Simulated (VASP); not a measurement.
Consider the following.

```xyz
2
Lattice="0.0000 3.0293 3.0293 3.0293 0.0000 3.0293 3.0293 3.0293 0.0000" Properties=species:S:1:pos:R:3 pbc="T T T"
Sn     0.0000     0.0000     0.0000
Te     3.0293     3.0293     3.0293
```

Calculation: PBE GGA, VASP's PBE PAW potentials (set 64) (plane waves; VASP 6.6.1). Numerical set-up: 500 eV cut-off, 8×8×8 Γ-centred mesh, Gaussian smearing of 0.050 eV, potentials Sn_d Te.

Energy and stress use the plane-wave basis of the starting cell.

The ions, cell shape and volume at an external pressure of 20.0 GPa are relaxed. What does this cell relax into?

```xyz
2
Lattice="0.0000 2.9268 2.9268 2.9268 0.0000 2.9268 2.9268 2.9268 0.0000" Properties=species:S:1:pos:R:3 pbc="T T T"
Sn     5.8537     2.9268     2.9268
Te     2.9268     2.9268     2.9268
```
Space group Fm-3m (225), at a tolerance of 0.03 Å.

How do energy and volume change from the first to the last step?

The energy (σ→0) changes by +247.8 meV/atom and the volume by -9.8 %, in 4 ionic steps.

The compound is SnTe in the rock salt structure, which distorts at low temperature. This run relaxes it under an external pressure of 20 GPa, where real SnTe has already left the rock salt structure for other high-pressure phases, so the cell is a hypothetical one at this pressure. Symmetry was kept, so distortions that lower it aren't found.
